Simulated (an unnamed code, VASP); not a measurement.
Given: the input of a run of VASP 6.6.1 on HfIn4SiO6.

Contents of INCAR:

```
SYSTEM = HfIn4SiO6
ALGO = Normal
EDIFF = 1E-7
ENCUT = 520
GGA = PE
ISIF = 2
ISMEAR = -1
KPAR = 4
LASPH = .TRUE.
LCHARG = .FALSE.
LREAL = .FALSE.
LWAVE = .FALSE.
NBANDS = 63
NELM = 60
PREC = Accurate
SIGMA = 0.05
```

KPOINTS

```
k-points
0
G
  6 6 4
  0 0 0
```

The input POSCAR:

```
HfIn4SiO6
1.0
    2.7517713356     -4.7652128872      0.0045389541
    2.7517713356      4.7652128872      0.0045389541
   -1.8876071537      0.0000000000      7.5015841998
Hf In Si O
1 4 1 6
Direct
    0.2048000000      0.7952000000      0.0000000000
    0.3713900000      0.6286100000      0.5000000000
    0.5381200000      0.4618800000      0.0000000000
    0.0350000000      0.9650000000      0.5000000000
    0.7090700000      0.2909300000      0.5000000000
    0.8714600000      0.1285400000      0.0000000000
    0.1074100000      0.0691800000      0.8666700000
    0.9308200000      0.8925900000      0.1333300000
    0.8397500000      0.3782000000      0.8666900000
    0.6218000000      0.1602500000      0.1333100000
    0.1981300000      0.4689100000      0.1333800000
    0.5310900000      0.8018700000      0.8666200000
```

Potentials or basis: VASP PAW PBE potentials, release 64 (Hf_pv, In_d, Si, O).

Run with:

```sh
$ cat potpaw_PBE.64/Hf_pv/POTCAR potpaw_PBE.64/In_d/POTCAR potpaw_PBE.64/Si/POTCAR potpaw_PBE.64/O/POTCAR > POTCAR
$ mpirun -np 4 vasp_std > vasp.out
```

Task: Translate it to the unnamed code. Potentials there: unnamed-code PAW.

Result: As run (the cutoff follows the program's own potentials):

Contents of input.yaml:

```yaml
crystal:
  lattice:
    - [2.7517713356, -4.7652128872, 0.0045389541]
    - [2.7517713356, 4.7652128872, 0.0045389541]
    - [-1.8876071537, 0.0, 7.5015841998]
  atoms:
    - { symbol: Hf, position: [0.2048, 0.7952, 0.0] }
    - { symbol: In, position: [0.37139, 0.62861, 0.5] }
    - { symbol: In, position: [0.53812, 0.46188, 0.0] }
    - { symbol: In, position: [0.035, 0.965, 0.5] }
    - { symbol: In, position: [0.70907, 0.29093, 0.5] }
    - { symbol: Si, position: [0.87146, 0.12854, 0.0] }
    - { symbol: O, position: [0.10741, 0.06918, 0.86667] }
    - { symbol: O, position: [0.93082, 0.89259, 0.13333] }
    - { symbol: O, position: [0.83975, 0.3782, 0.86669] }
    - { symbol: O, position: [0.6218, 0.16025, 0.13331] }
    - { symbol: O, position: [0.19813, 0.46891, 0.13338] }
    - { symbol: O, position: [0.53109, 0.80187, 0.86662] }
hamiltonian:
  xc: pbe
  pseudopotentials: { kind: paw }
kpoints:
  mp_grid: { grid: [6, 6, 4] }
scf:
  occupations: { method: fermi_dirac, width: 0.05 }
output:
  forces: true
  stress: true
  eigenvalues: true
```

Potentials or basis: unnamed-code PAW.

Command:

```console
$ dft run input.yaml --threads 8 --pin off --max-ram 20480MiB --backend cpu --events-out ev --progress --plain --runs-dir out
```

Both were run:

|  | VASP | unnamed code | unnamed code less VASP |
| --- | --- | --- | --- |
| gap on the k mesh at the Fermi level (eV) | none | none | - |
| pressure (GPa) | -4.6 | -4.2 | +0.40 |
| largest component of the traceless stress (GPa) | 1.06 | 0.99 | -0.072 |
| rms of the force components (eV/Å) | 0.181 | 0.150 | -0.0309 |

Atom by atom the forces differ by 0.051 eV/Å (rms over components). A gap of «none» marks a metal or a gap that the smearing closes. The functional is the same, so the differences come from potentials, cutoffs and numerics. The two sets of potentials don't hold the same shells in valence.

Caveats: the pressure holds a Pulay correction of +0.4 GPa for the finite cutoff (unnamed code). The runs have no spin-orbit coupling, so splittings on Hf are missing.

How long it took:

|  | VASP | unnamed code |
| --- | --- | --- |
| wall time | not given | 6.8 s |
| run on | 4 cores (one MPI rank each) | 8 threads |
| processor | Intel Xeon 6975P-C (Granite Rapids) | Arm Neoverse V2 |
| launch command | `mpirun -np 4 vasp_std > vasp.out` | `dft run input.yaml --threads 8 --pin off --max-ram 20480MiB --backend cpu --events-out ev --progress --plain --runs-dir out` |

Each run was timed once on a shared host, so it is rough. A run may also have computed things that aren't shown. The unnamed code was a development build.
